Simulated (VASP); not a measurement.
Method: PBE GGA, VASP's PBE PAW potentials (set 64) (plane waves; VASP).

VASP ran on this input.

**POSCAR**
```
Pt(211) slab
1
    6.8705662287     0.0000000000     0.0000000000
    0.0000000000     2.8048974085     0.0000000000
    0.0000000000     0.0000000000    29.7534609457
Pt
18
Direct
  0.6809104206   0.2500000000   0.2752932329
  0.0056895932   0.7500000000   0.2947582301
  0.3302413345   0.2500000000   0.3169375008
  0.6560300715   0.7500000000   0.3533956058
  0.0015188950   0.2500000000   0.3766563467
  0.3269160728   0.7500000000   0.4045667471
  0.6636481593   0.2500000000   0.4322524176
  0.0023004515   0.7500000000   0.4588708754
  0.3316329099   0.2500000000   0.4874739261
  0.6683670901   0.7500000000   0.5125260739
  0.9976995485   0.2500000000   0.5411291246
  0.3363518407   0.7500000000   0.5677475824
  0.6730839272   0.2500000000   0.5954332529
  0.9984811050   0.7500000000   0.6233436533
  0.3439699285   0.2500000000   0.6466043942
  0.6697586655   0.7500000000   0.6830624992
  0.9943104068   0.2500000000   0.7052417699
  0.3190895794   0.7500000000   0.7247067671
```

KPOINTS:
```
Automatic mesh
0
Gamma
4 10 1
0 0 0
```

### INCAR
```
! general
SYSTEM  = Pt(211) slab
PREC    = Normal
ENCUT   = 400   ! plane-wave cut-off (eV)
LREAL   = Auto
LASPH   = .TRUE.   ! aspherical one-centre terms

! electronic loop
EDIFF   = 1E-6
NELM    = 100   ! most electronic steps
NELMIN  = 4
ALGO    = Normal   ! blocked Davidson
LMAXMIX = 6

! smearing
ISMEAR  = 1   ! Methfessel-Paxton
SIGMA   = 0.1

! functional
GGA     = PE

! output
LWAVE   = .FALSE.
LCHARG  = .FALSE.
LORBIT  = 11   ! lm-projected
LVHAR   = .TRUE.

! other
LDIPOL  = .TRUE.
IDIPOL  = 3
DIPOL   = 0.5 0.5 0.5
```

POTCAR, in this order: Pt (PBE.64 set). Program: vasp_std. Read from the step before: WAVECAR.

Output

### OSZICAR
```
       N       E                     dE             d eps       ncg     rms          rms(c)
DAV:   1    -0.105679891478E+03   -0.10568E+03   -0.81055E-03  4968   0.402E-01    0.701E-01
DAV:   2    -0.105989849035E+03   -0.30996E+00   -0.75179E-01  5560   0.385E+00    0.680E+00
DAV:   3    -0.105677584364E+03    0.31226E+00   -0.72742E-01  6148   0.356E+00    0.587E-01
DAV:   4    -0.105676194473E+03    0.13899E-02   -0.12652E-02  4184   0.432E-01    0.125E-01
DAV:   5    -0.105676277872E+03   -0.83399E-04   -0.66617E-04  4320   0.102E-01    0.971E-02
DAV:   6    -0.105676227538E+03    0.50334E-04   -0.12477E-04  4388   0.573E-02    0.550E-02
DAV:   7    -0.105676217988E+03    0.95502E-05   -0.52497E-05  4440   0.293E-02    0.353E-02
DAV:   8    -0.105676217292E+03    0.69541E-06   -0.20775E-05  4328   0.221E-02    0.297E-02
DAV:   9    -0.105676213511E+03    0.37811E-05   -0.13299E-05  3856   0.192E-02    0.137E-02
DAV:  10    -0.105676213266E+03    0.24514E-06   -0.29101E-06  2356   0.896E-03
   1 F= -.10567621E+03 E0= -.10567288E+03  d E =-.998527E-02
```

**OUTCAR**
```
------------------------ aborting loop because EDIFF is reached ----------------------------------------
  FORCE on cell =-STRESS in cart. coord.  units (eV):
  Direction    XX          YY          ZZ          XY          YZ          ZX
  --------------------------------------------------------------------------------------
  Total       -6.6988633    -11.2513061     -0.4697017      0.0000000      0.0000000     -1.1920103
  in kB      -18.7182264    -31.4388406     -1.3124588      0.0000000      0.0000000     -3.3307618
  external PRESSURE =     -17.1565086 kB  Pullay stress =       0.0000000 kB
  volume of cell :      573.39
      direct lattice vectors                 reciprocal lattice vectors
     6.870566229  0.000000000  0.000000000     0.145548411  0.000000000  0.000000000
     0.000000000  2.804897409  0.000000000     0.000000000  0.356519278  0.000000000
     0.000000000  0.000000000 29.753460946     0.000000000  0.000000000  0.033609535
 POSITION                                       TOTAL-FORCE (eV/Angst)
 -----------------------------------------------------------------------------------
      4.67824      0.70122      8.19093         0.013620      0.000000      0.027243
      0.03909      2.10367      8.77008         0.146512      0.000000     -0.054474
      2.26894      0.70122      9.42999        -0.002545      0.000000      0.023001
      4.50730      2.10367     10.51474        -0.002089     -0.000000     -0.071836
      0.01044      0.70122     11.20683        -0.033606      0.000000      0.056521
      2.24610      2.10367     12.03726         0.038380      0.000000      0.030738
      4.55964      0.70122     12.86101        -0.007967      0.000000      0.051584
      0.01581      2.10367     13.65300        -0.177285      0.000000     -0.024688
      2.27851      0.70122     14.50404        -0.017047      0.000000     -0.026446
      4.59206      2.10367     15.24942         0.017047      0.000000      0.026446
      6.85476      0.70122     16.10046         0.177285      0.000000      0.024688
      2.31093      2.10367     16.89246         0.007967     -0.000000     -0.051584
      4.62447      0.70122     17.71620        -0.038380      0.000000     -0.030738
      6.86013      2.10367     18.54663         0.033606      0.000000     -0.056521
      2.36327      0.70122     19.23872         0.002089      0.000000      0.071836
      4.60162      2.10367     20.32347         0.002545      0.000000     -0.023001
      6.83148      0.70122     20.98338        -0.146512      0.000000      0.054474
      2.19233      2.10367     21.56253        -0.013620      0.000000     -0.027243
 -----------------------------------------------------------------------------------
    total drift:                                0.000000     -0.000000      0.000000
  FREE ENERGIE OF THE ION-ELECTRON SYSTEM (eV)
  ---------------------------------------------------
  free  energy   TOTEN  =      -105.6762132660 eV

  energy  without entropy=     -105.6662279966  energy(sigma->0) =     -105.67288484

 total charge

# of ion       s       p       d       tot
------------------------------------------
    1        0.646   0.398   8.041   9.085
    2        0.640   0.473   7.998   9.111
    3        0.627   0.470   7.991   9.089
    4        0.629   0.579   8.010   9.217
    5        0.607   0.543   8.028   9.178
    6        0.611   0.547   8.026   9.184
    7        0.628   0.583   8.008   9.220
    8        0.620   0.568   8.012   9.201
    9        0.621   0.572   8.025   9.218
   10        0.621   0.572   8.025   9.218
   11        0.620   0.568   8.012   9.201
   12        0.628   0.583   8.008   9.220
   13        0.611   0.547   8.026   9.184
   14        0.607   0.543   8.028   9.178
   15        0.629   0.579   8.010   9.217
   16        0.627   0.470   7.991   9.089
   17        0.640   0.473   7.998   9.111
   18        0.646   0.398   8.041   9.085
--------------------------------------------------
tot         11.259   9.468 144.278 165.005
```
(Selected blocks of OUTCAR.)

The run did not end as a converged relaxation.

The cell is a thin slab with vacuum, built from Pt (fcc): (211) face.
